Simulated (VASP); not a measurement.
# TlAgI2 (CuAu-ordered zincblende type (invented)) (P-4m2) in VASP: single point with HSE06

Aim: the single point of TlAgI2 (CuAu-ordered zincblende type (invented)) with HSE06.

Everything below comes from runs of VASP 6.6.1. Logs are shortened: lines on timing, memory, paths and dates and some standing lists are left out, and cuts for length are marked.

## 1. The cell of the first run

The structure is tetragonal, space group P-4m2 (No. 115). The conventional cell has a = 4.751 Å, b = 4.751 Å, c = 7.662 Å, α = 90.00°, β = 90.00°, γ = 90.00°. Within 3.7 Å of Ag (site symmetry -4m2) lie 4 I at 2.81 Å. Tl (site symmetry -4m2) has 4 I at 3.33 Å within 4.4 Å. Within 3.7 Å of I (site symmetry 2mm) lie 2 Ag at 2.81 Å and 2 Tl at 3.33 Å.

## 2. Single point, HSE06

POSCAR

```
TlAgI2
1.0
    4.7507477337      0.0000000000      0.0000000000
    0.0000000000      4.7507477337      0.0000000000
    0.0000000000      0.0000000000      7.6617617294
Ag Tl I
1 1 2
Direct
    0.0000000000      0.0000000000      0.0000000000
    0.5000000000      0.5000000000      0.5000000000
    0.0000000000      0.5000000000      0.1949387110
    0.5000000000      0.0000000000      0.8050612890
```

INCAR.step1

```
SYSTEM = TlAgI2
ALGO     = Normal         ! electronic algorithm
EDIFF    = 1E-5           ! SCF threshold, eV
ENCUT    = 520            ! plane-wave cutoff, eV
GGA      = PE             ! functional
ISIF     = 2              ! what is computed and relaxed
ISMEAR   = 0              ! smearing method
LASPH    = .TRUE.         ! aspherical terms in the spheres
LCHARG   = .FALSE.        ! write CHGCAR
LREAL    = .FALSE.        ! projectors in reciprocal space
LUSENCCL = .FALSE.      
LWAVE    = .TRUE.         ! write WAVECAR
NBANDS   = 27             ! bands
NELM     = 60             ! most SCF steps
PREC     = Accurate       ! precision mode
SIGMA    = 0.01           ! smearing width, eV
```

INCAR.step2

```
SYSTEM = TlAgI2
ALGO     = Normal         ! electronic algorithm
EDIFF    = 1E-6           ! SCF threshold, eV
ENCUT    = 520            ! plane-wave cutoff, eV
GGA      = PE             ! functional
HFSCREEN = 0.2079         ! screening, 1/A
ISIF     = 2              ! what is computed and relaxed
ISMEAR   = 0              ! smearing method
ISTART   = 1            
LASPH    = .TRUE.         ! aspherical terms in the spheres
LCHARG   = .FALSE.        ! write CHGCAR
LHFCALC  = .TRUE.         ! exact exchange
LREAL    = .FALSE.        ! projectors in reciprocal space
LUSENCCL = .FALSE.      
LWAVE    = .FALSE.        ! write WAVECAR
NBANDS   = 27             ! bands
NELM     = 60             ! most SCF steps
PREC     = Accurate       ! precision mode
PRECFOCK = Normal       
SIGMA    = 0.01           ! smearing width, eV
```

KPOINTS

```
k-points
0
G
  4 4 2
  0 0 0
```

Potentials or basis: VASP PAW PBE potentials, release 64 (Ag, Tl_d, I).

Command:

```sh
$ cat potpaw_PBE.64/Ag/POTCAR potpaw_PBE.64/Tl_d/POTCAR potpaw_PBE.64/I/POTCAR > POTCAR
$ cp INCAR.step1 INCAR
$ mpirun -np 1 vasp_std > vasp.out
$ cp INCAR.step2 INCAR
$ mpirun -np 1 vasp_std > vasp.out
```

OUTCAR:

```text
SYSTEM = TlAgI2
   EDIFF = 1E-6
   ENCUT = 520
   GGA = PE
   HFSCREEN = 0.2079
   ISIF = 2
   ISMEAR = 0
   ISTART = 1
   LASPH = .TRUE.
   LHFCALC = .TRUE.
   LREAL = .FALSE.
   NELM = 60
   PREC = Accurate
   PRECFOCK = Normal

 ion  position               nearest neighbor table
   1  0.000  0.000  0.000-   3 2.81   4 2.81   3 2.81   4 2.81
   2  0.500  0.500  0.500-   3 3.33   4 3.33   4 3.33   3 3.33
   3  0.000  0.500  0.195-   1 2.81   1 2.81   2 3.33   2 3.33
   4  0.500  0.000  0.805-   1 2.81   1 2.81   2 3.33   2 3.33

  LATTYP: Found a simple tetragonal cell.
 ALAT       =     4.7507477337
 C/A-ratio  =     1.6127485943

  Lattice vectors:

 A1 = (   4.7507477337,   0.0000000000,   0.0000000000)
 A2 = (   0.0000000000,   4.7507477337,   0.0000000000)
 A3 = (   0.0000000000,   0.0000000000,   7.6617617294)

Analysis of symmetry for initial positions (statically):
=====================================================================
 Subroutine PRICEL returns:
 Original cell was already a primitive cell.

 Routine SETGRP: Setting up the symmetry group for a
 simple tetragonal supercell.

 Subroutine GETGRP returns: Found  8 space group operations
 (whereof  8 operations were pure point group operations)
 out of a pool of 16 trial point group operations.

The static configuration has the point symmetry D_2d.

Analysis of symmetry for dynamics (positions and initial velocities):
=====================================================================
 Subroutine PRICEL returns:
 Original cell was already a primitive cell.

 Routine SETGRP: Setting up the symmetry group for a
 simple tetragonal supercell.

 Subroutine GETGRP returns: Found  8 space group operations
 (whereof  8 operations were pure point group operations)
 out of a pool of 16 trial point group operations.

The dynamic configuration has the point symmetry D_2d.

 Subroutine INISYM returns: Found  8 space group operations
 (whereof  8 operations are pure point group operations),
 and found     1 'primitive' translations

----------------------------------------------------------------------------------------

                                     Primitive cell

  volume of cell :     172.9229

[... 83 lines left out ...]
   IBRION =     -1    ionic relax: 0-MD 1-quasi-New 2-CG
   NFREE  =      0    steps in history (QN), initial steepest desc. (CG)
   ISIF   =      2    stress and relaxation
   ISYM   =      3    0-nonsym 1-usesym 2-fastsym
   POTIM  = 0.5000    time-step for ionic-motion
   TEBEG  =    0.0;   TEEND  =   0.0 temperature during run
   PSTRESS=    0.0 pullay stress
   NELECT =      38.0000    total number of electrons
   NUPDOWN=      -1.0000    fix difference up-down
   EMIN   =  10.00;   EMAX   =-10.00  energy-range for DOS
   EFERMI =   0.00;   METHOD = LEGACY
   ISMEAR =     0;   SIGMA  =   0.01  broadening in eV -4-tet -1-fermi 0-gaus
   EFERMI_NEDOS =   21; number of points for ismear=-14 and -15
   IALGO  =     38    algorithm
   IMIX   =      1    mixing-type and parameters
     AMIX     =   0.40;   BMIX     =  1.00
     AMIX_MAG =   1.60;   BMIX_MAG =  1.00
  volume/ion in A,a.u.               =      43.23       291.74
  Fermi-wavevector in a.u.,A,eV,Ry     =   0.987913  1.866884 13.278894  0.975971
  Thomas-Fermi vector in A             =   2.119401
   LORBIT       =      0    0 simple, 1 ext, 2 COOP (PROOUT), +10 PAW based schemes
   GGA     = PE    functional components
   LHFCALC =     T    Hartree Fock is set to
   PRECFOCK=normal    Normal, Fast or Accurate (Low or Medium for compatibility)
   ENCUT4O =  -1.0   cutoff for four orbital integrals eV
   NKREDX  =     1    reduce k-point grid by
   NKREDY  =     1    reduce k-point grid by
   NKREDZ  =     1    reduce k-point grid by
   AEXX    =    0.2500 exact exchange contribution
   HFSCREEN=    0.2079 screening length (either q_TF or 0.3 A-1)
   HFSCREENC=   0.2079 screening length for correlation (either q_TF or 0.3 A-1)
   ENCUTFOCK=  -1.0 apply spherical cutoff to Coloumb kernel
   IVDW    =     0    specifies the selected vdW correction
   LEPSILON=     F    determine dielectric tensor
   LRPA    =     F    only Hartree local field effects (RPA)
 non-spin polarized calculation
 Gauss-broadening in eV      SIGMA  =   0.01
  energy-cutoff  :      520.00
  volume of cell :      172.92
 maximum number of plane-waves:      4676
 NGX is ok and might be reduce to    36
  NGX = 28; NGY = 28; NGZ = 48

 number of electron      38.0000002 magnetization

 Free energy of the ion-electron system (eV)
  ---------------------------------------------------
  ext. energy  EPLUGINS =         0.00000000
  ---------------------------------------------------
  free energy    TOTEN  =       -11.43537669 eV

  energy without entropy =      -11.43537669  energy(sigma->0) =      -11.43537669

 E-fermi :   1.6643     XC(G=0):  -6.3208

 val. band max:        1.5898263303   @ k =   0.0000   0.0000   0.5000
 cond. band min:       4.1772900855   @ k =   0.5000   0.0000   0.5000
 fundamental gap:      2.5874637553
 Fermi energy:         1.6643287964

 k-point     1 :       0.0000    0.0000    0.0000
  band No.  band energies     occupation
      1     -11.9070      2.00000
      2     -11.6192      2.00000
      3     -10.4603      2.00000
      4     -10.4481      2.00000
      5     -10.4427      2.00000
      6     -10.4427      2.00000
[... 349 lines left out ...]
     26       7.9611      0.00000
     27      10.7150      0.00000

------------------------ aborting loop because EDIFF is reached ----------------------------------------

  FORCE on cell =-STRESS in cart. coord.  units (eV):
  Direction    XX          YY          ZZ          XY          YZ          ZX
  --------------------------------------------------------------------------------------
  -------------------------------------------------------------------------------------
  Total        1.6605352      1.6605352      1.7289512      0.0000000      0.0000000     -0.0000000
  in kB       15.3853042     15.3853042     16.0191966      0.0000000      0.0000000     -0.0000000
  external PRESSURE =      15.5966016 kB  Pullay stress =       0.0000000 kB

 VOLUME and BASIS-vectors are now :
 -----------------------------------------------------------------------------
  energy-cutoff  :      520.00
  volume of cell :      172.92
      direct lattice vectors                 reciprocal lattice vectors
     4.750747734  0.000000000  0.000000000     0.210493180  0.000000000  0.000000000
     0.000000000  4.750747734  0.000000000     0.000000000  0.210493180  0.000000000
     0.000000000  0.000000000  7.661761729     0.000000000  0.000000000  0.130518285

 POSITION                                       TOTAL-FORCE (eV/Angst)
 -----------------------------------------------------------------------------------
      0.00000      0.00000      0.00000        -0.000000     -0.000000      0.000000
      2.37537      2.37537      3.83088         0.000000      0.000000      0.000000
      0.00000      2.37537      1.49357         0.000000     -0.000000      0.119575
      2.37537      0.00000      6.16819         0.000000     -0.000000     -0.119575
 -----------------------------------------------------------------------------------
    total drift:                               -0.000003     -0.000007      0.000036

  FREE ENERGIE OF THE ION-ELECTRON SYSTEM (eV)
  ---------------------------------------------------
  free  energy   TOTEN  =       -11.4353766897 eV

  energy  without entropy=      -11.4353766897  energy(sigma->0) =      -11.43537669
```

OSZICAR.step1:

```text
N       E                     dE             d eps       ncg     rms          rms(c)
DAV:   1     0.210846014189E+03    0.21085E+03   -0.16358E+04   648   0.117E+03
DAV:   2     0.153104407057E+01   -0.20931E+03   -0.20220E+03   743   0.241E+02
DAV:   3    -0.965313487242E+01   -0.11184E+02   -0.11121E+02   750   0.515E+01
DAV:   4    -0.984934704094E+01   -0.19621E+00   -0.19614E+00   817   0.706E+00
DAV:   5    -0.985136834430E+01   -0.20213E-02   -0.20213E-02   754   0.826E-01    0.598E+00
DAV:   6    -0.959573362599E+01    0.25563E+00   -0.49154E-01   695   0.749E+00    0.434E+00
DAV:   7    -0.957458717492E+01    0.21146E-01   -0.38827E-01   700   0.246E+00    0.169E+00
DAV:   8    -0.957692370138E+01   -0.23365E-02   -0.20304E-02   704   0.960E-01    0.785E-01
DAV:   9    -0.957889699133E+01   -0.19733E-02   -0.60623E-03   694   0.439E-01    0.114E-01
DAV:  10    -0.957950202294E+01   -0.60503E-03   -0.49670E-04   729   0.183E-01    0.530E-02
DAV:  11    -0.957989175840E+01   -0.38974E-03   -0.37322E-04   675   0.975E-02    0.319E-02
DAV:  12    -0.957994362325E+01   -0.51865E-04   -0.45808E-05   728   0.327E-02    0.110E-02
DAV:  13    -0.957995748060E+01   -0.13857E-04   -0.27055E-05   649   0.348E-02    0.395E-03
DAV:  14    -0.957995800024E+01   -0.51964E-06   -0.20944E-06   458   0.903E-03
   1 F= -.95799580E+01 E0= -.95799580E+01  d E =-.135479E-17
```

It took 13 min on 1 × NVIDIA H100 80GB with 1 thread of Intel Xeon Platinum 8481C at 2.70GHz (Sapphire Rapids), shared host; peak memory 1.4 GiB.

Results:

* Free energy: -11.4354 eV
* Pressure: 1.6 GPa
* Largest force: 0.120 eV/Å
* Band gap on the k mesh: 2.59 eV (least direct gap 2.98 eV)

Forces on the atoms (eV/Å):
```
Ag   0.000  0.000  0.000
Tl   0.000  0.000  0.000
I    0.000  0.000  0.120
I    0.000  0.000 -0.120
```

Caveat: the PAW data sets were made with another functional, which shifts forces and pressure a little; spin-orbit coupling is left out, which moves the levels of the heavy elements.
